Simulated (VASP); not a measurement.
# How strain moves the gap of PbSe (Clausthalite), part 2 of 5

How do the gap and the pressure of PbSe (Clausthalite) answer to a change of volume or shape? All runs use r2SCAN. Left out of this account: 1 further run (fields: a reference on another mesh). The start is a cell from a database of measured crystal structures.

VASP 6.6.1; r2SCAN; plane waves and PAW (Pb_d, Se).

Still holding for the runs below: Spin-orbit coupling is off here; with elements this heavy it splits and shifts levels by tenths of an eV or more.

So far, least gap on mesh and path (eV): step 2 (bands, cell as listed) 0.579.

### Step 3. Bands, volume times 1.04

The cell is expanded evenly, with fractional positions held.

INCAR

```
SYSTEM = PbSe
PREC = Accurate
ENCUT = 400
EDIFF = 1E-06
NELM = 100
ISMEAR = -1
SIGMA = 0.05
LREAL = .FALSE.
ALGO = Normal
METAGGA = R2SCAN
LASPH = .TRUE.
NBANDS = 22
LORBIT = 11
LWAVE = .FALSE.
LCHARG = .FALSE.
KPAR = 2
```

POSCAR

```
PbSe
1.0
    0.0000000000      3.1009263293      3.1009263293
    3.1009263293      0.0000000000      3.1009263293
    3.1009263293      3.1009263293      0.0000000000
Pb Se
1 1
Direct
    0.0000000000      0.0000000000      0.0000000000
    0.5000000000      0.5000000000      0.5000000000
```

KPOINTS

```
Automatic mesh
0
Gamma
7 7 7
0 0 0
```

KPOINTS_OPT

```
Line mode
16
Line-mode
Reciprocal
  0.00000000   0.00000000   0.00000000 GAMMA
  0.50000000   0.00000000   0.50000000 X

  0.50000000   0.00000000   0.50000000 X
  0.50000000   0.25000000   0.75000000 W

  0.50000000   0.25000000   0.75000000 W
  0.37500000   0.37500000   0.75000000 K

  0.37500000   0.37500000   0.75000000 K
  0.00000000   0.00000000   0.00000000 GAMMA

  0.00000000   0.00000000   0.00000000 GAMMA
  0.50000000   0.50000000   0.50000000 L

  0.50000000   0.50000000   0.50000000 L
  0.62500000   0.25000000   0.62500000 U

  0.62500000   0.25000000   0.62500000 U
  0.50000000   0.25000000   0.75000000 W

  0.50000000   0.25000000   0.75000000 W
  0.50000000   0.50000000   0.50000000 L

  0.50000000   0.50000000   0.50000000 L
  0.37500000   0.37500000   0.75000000 K

  0.62500000   0.25000000   0.62500000 U
  0.50000000   0.00000000   0.50000000 X
```

The projector-augmented-wave data sets are Pb_d and Se (PBE family, release 64).

Command:

```sh
> mpirun -np 2 vasp_std
```

The log of the run:

```text
[banner, memory and clock lines left out]
running    2 mpi-ranks, on    1 nodes
 distrk:  each k-point on    1 cores,    2 groups
 distr:  one band on    1 cores,    1 groups

 POSCAR found type information on POSCAR PbSe
 POSCAR found :  2 types and       2 ions
 [... a notice as in an earlier step ...]

 LDA part: xc-table for (None), standard interpolation
 POSCAR, INCAR and KPOINTS ok, starting setup
 FFT: planning ... GRIDC
 FFT: planning ... GRID_SOFT
 FFT: planning ... GRID
 WAVECAR not read
 entering main loop
       N       E                     dE             d eps       ncg     rms          rms(c)
DAV:   1     0.904053159284E+02    0.90405E+02   -0.78385E+03   886   0.773E+02
DAV:   2    -0.642524480203E+02   -0.15466E+03   -0.14572E+03   952   0.251E+02
DAV:   3    -0.763865273653E+02   -0.12134E+02   -0.12045E+02  1056   0.755E+01
DAV:   4    -0.766916066034E+02   -0.30508E+00   -0.30487E+00  1076   0.124E+01
DAV:   5    -0.767036407037E+02   -0.12034E-01   -0.12033E-01  1250   0.239E+00    0.292E+00
DAV:   6    -0.719340078288E+02    0.47696E+01   -0.16195E+00  1018   0.180E+01    0.207E+00
DAV:   7    -0.719218244171E+02    0.12183E-01   -0.22855E-01  1042   0.317E+00    0.113E+00
DAV:   8    -0.719330891658E+02   -0.11265E-01   -0.13365E-02  1046   0.109E+00    0.574E-01
DAV:   9    -0.719376511213E+02   -0.45620E-02   -0.83082E-03   994   0.819E-01    0.198E-01
DAV:  10    -0.719374892207E+02    0.16190E-03   -0.24097E-04  1192   0.161E-01    0.122E-01
DAV:  11    -0.719375380169E+02   -0.48796E-04   -0.93982E-04  1238   0.322E-01    0.573E-02
DAV:  12    -0.719374796678E+02    0.58349E-04   -0.15167E-04  1202   0.137E-01    0.122E-02
DAV:  13    -0.719374798408E+02   -0.17301E-06   -0.11276E-05  1250   0.303E-02    0.416E-03
DAV:  14    -0.719374797822E+02    0.58574E-07   -0.15257E-07   578   0.266E-03
   1 F= -.71937480E+02 E0= -.71937479E+02  d E =-.772622E-06
 Start KPOINTS_OPT (optional k-point list driver)
k-point batch [1-20\160]
       N       E                     dE             ncg
DAV:   1     0.581770519020E+03   -0.61321E+04      894
DAV:   2    -0.260236664366E+04   -0.31841E+04      966
DAV:   3    -0.284260617587E+04   -0.24024E+03     1076
DAV:   4    -0.284851303707E+04   -0.59069E+01     1086
DAV:   5    -0.284874849632E+04   -0.23546E+00     1258
DAV:   6    -0.284875467600E+04   -0.61797E-02     1170
DAV:   7    -0.284875477654E+04   -0.10053E-03     1270
DAV:   8    -0.284875477732E+04   -0.78438E-06      894
[...]
k-point batch [141-160\160]
       N       E                     dE             ncg
DAV:   1     0.377833673547E+03   -0.11276E+05      896
DAV:   2    -0.269111462017E+04   -0.30689E+04      978
DAV:   3    -0.292148311607E+04   -0.23037E+03     1102
DAV:   4    -0.292696913052E+04   -0.54860E+01     1108
DAV:   5    -0.292718325387E+04   -0.21412E+00     1230
DAV:   6    -0.292718931496E+04   -0.60611E-02     1202
DAV:   7    -0.292718936804E+04   -0.53081E-04     1266
DAV:   8    -0.292718936864E+04   -0.59315E-06      962
```

Wall time 3.1 min (2 MPI ranks of Intel Xeon Platinum 8259CL at 2.50GHz (Skylake/Cascade Lake), shared host); peak memory 0.38 GiB.

Parts of OUTCAR (step 3):

```text
  LATTYP: Found a face centered cubic cell.
 ALAT       =     6.2018526586

The static configuration has the point symmetry O_h .

 Found     20 irreducible k-points:

   dimension x,y,z NGX =    30 NGY =   30 NGZ =   30
   dimension x,y,z NGXF=    60 NGYF=   60 NGZF=   60

   ENCUT  =  400.0 eV  29.40 Ry    5.42 a.u.   7.15  7.15  7.15*2*pi/ulx,y,z

   NELECT =      20.0000    total number of electrons

 E-fermi :   4.7914

 k-point     1 :       0.0000    0.0000    0.0000
  band No.  band energies     occupation
    ...
      6      -9.3772      2.00000
      7      -1.9875      2.00000
      8       2.5914      2.00000
      9       2.5914      2.00000
     10       2.5914      2.00000
     11       9.3827      0.00000
     12       9.3827      0.00000
     13       9.3827      0.00000
     14      11.4766      0.00000
     15      11.4766      0.00000
    ...

 k-point     2 :       0.1429    0.0000    0.0000
  band No.  band energies     occupation
    ...
      6      -9.2290      2.00000
      7      -2.4761      2.00000
      8       2.6444      2.00000
      9       2.6444      2.00000
     10       2.9393      2.00000
     11       8.1426      0.00000
     12       8.5774      0.00000
     13       8.5774      0.00000
     14      11.2499      0.00000
     15      11.9110      0.00000
    ...

  Total       -0.2343509     -0.2343509     -0.2343509      0.0000000     -0.0000000     -0.0000000
  in kB       -6.2961186     -6.2961186     -6.2961186      0.0000000     -0.0000000     -0.0000000
  external PRESSURE =      -6.2961186 kB  Pullay stress =       0.0000000 kB

  energy-cutoff  :      400.00
  volume of cell :       59.64
      direct lattice vectors                 reciprocal lattice vectors
     0.000000000  3.100926329  3.100926329    -0.161242141  0.161242141  0.161242141
     3.100926329  0.000000000  3.100926329     0.161242141 -0.161242141  0.161242141
     3.100926329  3.100926329  0.000000000     0.161242141  0.161242141 -0.161242141

 POSITION                                       TOTAL-FORCE (eV/Angst)
 -----------------------------------------------------------------------------------
      0.00000      0.00000      0.00000        -0.000000      0.000000      0.000000
      3.10093      3.10093      3.10093         0.000000     -0.000000     -0.000000
 -----------------------------------------------------------------------------------
    total drift:                               -0.000000      0.000000      0.000000

  FREE ENERGIE OF THE ION-ELECTRON SYSTEM (eV)
  ---------------------------------------------------
  free  energy   TOTEN  =       -71.9374797822 eV

  energy  without entropy=      -71.9374790096  energy(sigma->0) =      -71.93747940

 total charge
# of ion       s       p       d       tot
------------------------------------------
    1        1.476   0.495   9.832  11.802
    2        1.460   2.382   0.015   3.857
--------------------------------------------------
tot          2.936   2.876   9.846  15.659

[... 3 parts as in an earlier step ...]

[... 6 further parts left out ...]
```

Numbers from this step:

```
SCF cycles                        : 14
free energy (TOTEN)               : -71.9375 eV
Fermi energy                      : 4.791 eV
pressure                          : -0.6296 GPa
least gap on mesh and path        : 0.7074 eV
least direct gap on mesh and path : 0.7074 eV
```

Electronic bands along the path, in eV, zero at the valence-band top; v1 is the highest filled band, c1 the lowest empty one:

```
          point     v4     v3     v2     v1    c1    c2    c3    c4
              Γ  -6.39  -1.81  -1.81  -1.81  4.98  4.98  4.98  7.07
0.47 of the way  -7.37  -2.43  -2.43  -1.27  2.45  5.00  5.00  5.20
              X  -7.45  -4.79  -3.11  -3.11  4.22  5.87  5.87  6.33
0.47 of the way  -7.75  -4.61  -3.38  -2.25  4.28  4.53  6.05  6.37
              W  -8.06  -4.06  -4.06  -0.77  2.23  5.31  5.31  8.15
0.47 of the way  -8.06  -4.29  -3.52  -1.27  2.76  4.85  5.61  7.07
              K  -8.08  -4.39  -2.61  -2.27  3.71  4.27  5.75  6.30
0.47 of the way  -7.96  -2.89  -1.34  -0.39  1.53  2.42  4.58  7.72
              Γ  -6.39  -1.81  -1.81  -1.81  4.98  4.98  4.98  7.07
0.47 of the way  -7.50  -1.67  -1.67  -1.05  2.66  3.37  3.37  6.98
              L  -8.81  -1.42  -1.42   0.00  0.71  2.03  2.03  9.06
0.47 of the way  -8.59  -2.89  -1.89  -1.17  2.01  2.80  3.99  8.07
              U  -8.08  -4.39  -2.61  -2.27  3.71  4.27  5.75  6.30
0.53 of the way  -8.06  -4.29  -3.52  -1.27  2.76  4.85  5.61  7.07
              W  -8.06  -4.06  -4.06  -0.77  2.23  5.31  5.31  8.15
0.53 of the way  -8.53  -2.97  -2.59  -0.78  1.70  3.53  4.20  8.15
              L  -8.81  -1.42  -1.42   0.00  0.71  2.03  2.03  9.06
0.53 of the way  -8.53  -3.17  -1.99  -1.35  2.26  2.99  4.32  7.84
              K  -8.08  -4.39  -2.61  -2.27  3.71  4.27  5.75  6.30
      jump to U  -8.08  -4.39  -2.61  -2.27  3.71  4.27  5.75  6.30
0.47 of the way  -7.69  -4.67  -2.96  -2.84  4.31  5.29  5.65  6.15
              X  -7.45  -4.79  -3.11  -3.11  4.22  5.87  5.87  6.33
```

Of the projections kept (Pb, Se), the largest for each band there; the rest of the weight can lie on other orbitals:

```
point       v4       v3       v2       v1       c1       c2       c3       c4
    Γ  Pb 0.70  Se 0.87  Se 0.87  Se 0.87  Pb 0.84  Pb 0.84  Pb 0.84  Se 0.53
    X  Pb 0.93  Se 0.67  Se 0.76  Se 0.76  Pb 0.55  Pb 0.61  Pb 0.61  Se 0.64
    W  Pb 0.95  Se 0.70  Se 0.70  Se 0.83  Pb 0.87  Se 0.66  Se 0.66  Pb 0.76
    K  Pb 0.94  Se 0.68  Se 0.79  Se 0.63  Se 0.51  Pb 0.66  Se 0.64  Pb 0.75
    Γ  Pb 0.70  Se 0.87  Se 0.87  Se 0.87  Pb 0.84  Pb 0.84  Pb 0.84  Se 0.53
    L  Pb 0.90  Se 0.95  Se 0.95  Se 0.63  Pb 0.71  Pb 0.92  Pb 0.92  Se 0.72
```

The electronic bands as a text plot (rows in eV, shown from -8.0 to 6.7 only):

```
    6.4 | +      +++    +                     ++             + ++
    5.8 |  +   ++++ ++ +++                    ++++           ++++
    5.2 |++ +++      ++   ++     ++          +   ++++       +  +
    4.6 |+ +  +++ +++  ++   ++++++ ++          ++   +      +  ++
    3.9 |        +       +      +   ++      + ++     +       ++ +
    3.3 | +   +     +   +++    +     ++      ++ +    ++   + ++
    2.7 |  + +       + +  +++ ++       +   +++        ++ ++++
    2.1 |   +         +    + ++       + +++++    ++++  +++ +
    1.5 |                   ++         +   +         ++   +
    0.9 |                               +++            +++
    0.3 |                                               *
   -0.3 |                    *         *****           * *
   -1.0 |  **        **    ** **     **     *    ******   *
   -1.6 |**  *      *  *  ****************** *  *      ******
   -2.2 | *** *    *    ***   ***          *****      **  ****
   -2.8 |    **** *     *    *              *  *     *       ****
   -3.4 |      * ****  *   **                *  *   *      *    *
   -4.0 |            *** **                   *  ***        **
   -4.6 |       *****   *                      **             ***
   -5.2 |
   -5.9 |
   -6.5 |**                     ****
   -7.1 |  **                  *    **
   -7.7 |    ********        **       *                       ***
         Γ       X    W  K        Γ      L     U  W     L   K|U X
```

The gap is 0.71 eV, direct at L. That is +0.13 eV from the cell as listed. The pressure is -0.63 GPa.

(Part 2 of 5 ends here.)

[Lines on the potential files, build, host, timing and source positions are cut from VASP's logs without a mark.]

[Logs are printed without paths, hosts, clocks, repeated set-up lines and the standing remarks that a program may print on its own settings, such as how far it seeks lower states.]

[Hosts, paths, dates, database ids (printed as entryN), source tags and the programs' standing remarks are cut or masked in the printed files.]

[A measured line is paired with the nearest computed mode of its activity, which favours agreement.]

[In band tables of VASP the shares of atoms and orbitals are scaled to a sum of 1 inside the atoms' spheres.]
